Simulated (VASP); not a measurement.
Input:

```
CELL_PARAMETERS angstrom
      1.67231    -2.89652     0.00000
      1.67231     2.89652     0.00000
      0.00000     0.00000     5.60732
ATOMIC_POSITIONS crystal
  Ti 0.00000 0.00000 0.00000
  S  0.33333 0.66667 0.29070
  S  0.66667 0.33333 0.74497
```

All values below come from PBEsol GGA, VASP's PBE PAW potentials (set 64) (plane waves; VASP). Numerical set-up: 480 eV cut-off, 10×10×6 Γ-centred mesh, first-order Methfessel-Paxton smearing of 0.10 eV, potentials Ti_sv S.

Without a dispersion term in the relaxation, distances and binding between the weakly bound layers, chains or molecules are unreliable, and so is what depends on them.

Problem. Which forces act on the atoms, in eV/Å?

Solution. 
```tsv
atom	Fx	Fy	Fz
Ti1	0.000	0.000	1.315
S2	0.000	0.000	-1.882
S3	0.000	0.000	0.567
```

Problem. Give the stress tensor in GPa (positive for a compressed cell).

Solution. 
```
-3.75   0.00   0.00
 0.00  -3.75   0.00
 0.00   0.00  -9.55
```
The pressure is its mean diagonal, -5.68 GPa.

The compound is TiS2 in the 1T layered structure. This cell was strained or had an atom moved on purpose.
